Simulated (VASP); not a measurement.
Level of theory: PBE GGA with D3 dispersion (zero damping), VASP's PBE PAW potentials (set 64) (plane waves; VASP).

VASP input:

### POSCAR
```
MnAs
1
    1.8301323957    -3.1698818263     0.0000000000
    1.8301323957     3.1698818263     0.0000000000
    0.0000000000     0.0000000000     5.4631096379
Mn As
2 2
Direct
  0.0000000000   0.0000000000   0.5000000000
  0.0000000000   0.0000000000   0.0000000000
  0.3333330000   0.6666670000   0.2500000000
  0.6666670000   0.3333330000   0.7500000000
```

### INCAR
```
SYSTEM=MnAs
PREC=Accurate; ENCUT=520; LREAL=.FALSE.
LASPH=.TRUE.
EDIFF=1E-7; NELM=100; ALGO=Normal
LMAXMIX=4
ISMEAR=1; SIGMA=0.1
GGA=PE; IVDW=11
MAGMOM=2.8 2.8 -0.1 -0.1
ISPIN=2
IBRION=2; NSW=30; ISIF=4
EDIFFG=-0.01
LWAVE=.FALSE.; LCHARG=.FALSE.; LORBIT=10
```

### KPOINTS
```
Automatic mesh
0
Gamma
10 10 6
0 0 0
```

POTCAR, in this order: Mn_pv As (PBE.64 set). Program: vasp_std.

The resulting files:

**OUTCAR**
```
 ion  position               nearest neighbor table
   1  0.000  0.000  0.500-   3 2.52   4 2.52   4 2.52   3 2.52   4 2.52   3 2.52   2 2.73   2 2.73
  LATTYP: Found a hexagonal cell.
 ALAT       =     3.6602643864
 C/A-ratio  =     1.4925450900
 Subroutine PRICEL returns:
 Original cell was already a primitive cell.
 Subroutine GETGRP returns: Found 24 space group operations
The static configuration has the point symmetry D_3d.
 The point group associated with its full space group is D_6h.
The dynamic configuration has the point symmetry D_3d.
The overall configuration has the point symmetry D_3d.
 Subroutine INISYM returns: Found 24 space group operations
 Subroutine IBZKPT returns following result:
 Found     56 irreducible k-points:

 Following reciprocal coordinates:
            Coordinates               Weight
  0.000000  0.000000  0.000000      1.000000
  0.100000  0.000000  0.000000      6.000000
  0.200000  0.000000  0.000000      6.000000
  0.300000  0.000000  0.000000      6.000000
  0.400000  0.000000  0.000000      6.000000
  0.500000  0.000000  0.000000      3.000000
  0.100000  0.100000  0.000000      6.000000
...
```

OSZICAR:
```
       N       E                     dE             d eps       ncg     rms          rms(c)
DAV:   1     0.346553422324E+03    0.34655E+03   -0.19776E+04  5824   0.155E+03
DAV:   2    -0.998516783654E+01   -0.35654E+03   -0.34466E+03  5655   0.435E+02
DAV:   3    -0.304854082657E+02   -0.20500E+02   -0.19853E+02  6833   0.110E+02
DAV:   4    -0.309494453721E+02   -0.46404E+00   -0.46240E+00  6050   0.156E+01
DAV:   5    -0.309555372613E+02   -0.60919E-02   -0.60892E-02  6530   0.210E+00    0.178E+01
DAV:   6    -0.321521853492E+02   -0.11966E+01   -0.42399E+01  5885   0.663E+01    0.214E+01
DAV:   7    -0.281835728530E+02    0.39686E+01   -0.17046E+01  5720   0.460E+01    0.523E+00
DAV:   8    -0.282796939009E+02   -0.96121E-01   -0.11018E+00  5791   0.554E+00    0.299E+00
DAV:   9    -0.282708072631E+02    0.88866E-02   -0.16304E-01  5939   0.356E+00    0.112E+00
DAV:  10    -0.282722360312E+02   -0.14288E-02   -0.19120E-02  5999   0.935E-01    0.611E-01
DAV:  11    -0.282724517073E+02   -0.21568E-03   -0.45382E-03  6110   0.588E-01    0.189E-01
DAV:  12    -0.282725439057E+02   -0.92198E-04   -0.55491E-04  6952   0.200E-01    0.541E-02
DAV:  13    -0.282725410814E+02    0.28243E-05   -0.72579E-05  6222   0.569E-02    0.231E-02
DAV:  14    -0.282725388508E+02    0.22306E-05   -0.13919E-05  6048   0.295E-02    0.890E-03
DAV:  15    -0.282725373955E+02    0.14553E-05   -0.14465E-06  5876   0.885E-03    0.341E-03
DAV:  16    -0.282725364400E+02    0.95557E-06   -0.22478E-07  4363   0.325E-03    0.148E-03
DAV:  17    -0.282725362680E+02    0.17193E-06   -0.49210E-08  2881   0.152E-03    0.544E-04
DAV:  18    -0.282725363505E+02   -0.82488E-07   -0.11292E-08  2855   0.842E-04
   1 F= -.29380148E+02 E0= -.29380214E+02  d E =-.293801E+02  mag=     5.5893
       N       E                     dE             d eps       ncg     rms          rms(c)
DAV:   1    -0.282727838821E+02   -0.24761E-03   -0.30571E-03  5699   0.429E-01    0.771E-02
DAV:   2    -0.282727183124E+02    0.65570E-04   -0.14376E-04  6283   0.126E-01    0.432E-02
DAV:   3    -0.282726981686E+02    0.20144E-04   -0.72044E-05  5983   0.960E-02    0.338E-02
DAV:   4    -0.282726884727E+02    0.96959E-05   -0.22592E-05  6135   0.493E-02    0.894E-03
DAV:   5    -0.282726896398E+02   -0.11671E-05   -0.14220E-06  5741   0.880E-03    0.394E-03
DAV:   6    -0.282726885928E+02    0.10470E-05   -0.15260E-07  3405   0.385E-03    0.153E-03
DAV:   7    -0.282726879010E+02    0.69178E-06   -0.44521E-08  2828   0.205E-03    0.723E-04
DAV:   8    -0.282726878691E+02    0.31905E-07   -0.11637E-08  2819   0.106E-03
   2 F= -.29380171E+02 E0= -.29380236E+02  d E =-.233540E-04  mag=     5.5900
```

### OUTCAR
```
------------------------ aborting loop because EDIFF is reached ----------------------------------------
 Edisp (eV)   -1.10748
  FORCE on cell =-STRESS in cart. coord.  units (eV):
  Direction    XX          YY          ZZ          XY          YZ          ZX
  --------------------------------------------------------------------------------------
  Total      -1.17050    -1.17050    -1.13424     0.00000     0.00000     0.00000
  in kB     -29.58593   -29.58593   -28.66938     0.00000     0.00000     0.00000
  external pressure =      -29.28 kB  Pullay stress =        0.00 kB
  volume of cell :       63.39
      direct lattice vectors                 reciprocal lattice vectors
     1.829689462 -3.169114657  0.000000000     0.273270416 -0.157772771 -0.000000000
     1.829689462  3.169114657 -0.000000000     0.273270416  0.157772771  0.000000000
     0.000000000 -0.000000000  5.465754967     0.000000000  0.000000000  0.182957342
 POSITION                                       TOTAL-FORCE (eV/Angst)
 -----------------------------------------------------------------------------------
      1.82969      3.16911      2.73288        -0.000000     -0.000000     -0.000000
      1.82969      3.16911     -0.00000        -0.000000     -0.000000     -0.000000
      1.82969      1.05637      1.36644         0.000000     -0.000000     -0.000000
      1.82969     -1.05637      4.09932        -0.000000      0.000000      0.000000
 -----------------------------------------------------------------------------------
    total drift:                                0.000000      0.000000      0.000000
  FREE ENERGIE OF THE ION-ELECTRON SYSTEM (eV)
  ---------------------------------------------------
  free  energy   TOTEN  =       -29.3801714427 eV

  energy  without entropy=      -29.3803647147  energy(sigma->0) =      -29.38023587

 total charge

# of ion       s       p       d       tot
------------------------------------------
    1        0.294   6.271   5.121  11.685
    2        0.294   6.271   5.121  11.685
    3        1.215   1.537   0.063   2.814
    4        1.215   1.537   0.063   2.814
--------------------------------------------------
tot          3.017  15.615  10.367  28.998

 magnetization (x)

# of ion       s       p       d       tot
------------------------------------------
    1        0.030   0.024   2.812   2.867
    2        0.030   0.024   2.812   2.867
    3       -0.000  -0.125   0.007  -0.118
    4       -0.000  -0.125   0.007  -0.118
--------------------------------------------------
tot          0.060  -0.201   5.639   5.498

 reached required accuracy - stopping structural energy minimisation
```
(Selected blocks of OUTCAR.)

### CONTCAR
```
MnAs
   1.00000000000000
     1.8296894624217177   -3.1691146567490347    0.0000000000000000
     1.8296894624217177    3.1691146567490347   -0.0000000000000000
     0.0000000000000000   -0.0000000000000000    5.4657549665785794
  Mn              As
     2     2
Direct
     0.0000000000000000    1.0000000000000000    0.5000000000000000
     0.0000000000000000    1.0000000000000000    0.0000000000000000
     0.3333330000000032    0.6666669999999968    0.2500000000000000
     0.6666669999999968    0.3333330000000032    0.7500000000000000
```

The compound is MnAs in the NiAs type structure. This cell is one point of a volume scan, at 1.03 of the reference volume. Symmetry was kept, so distortions that lower it aren't found.
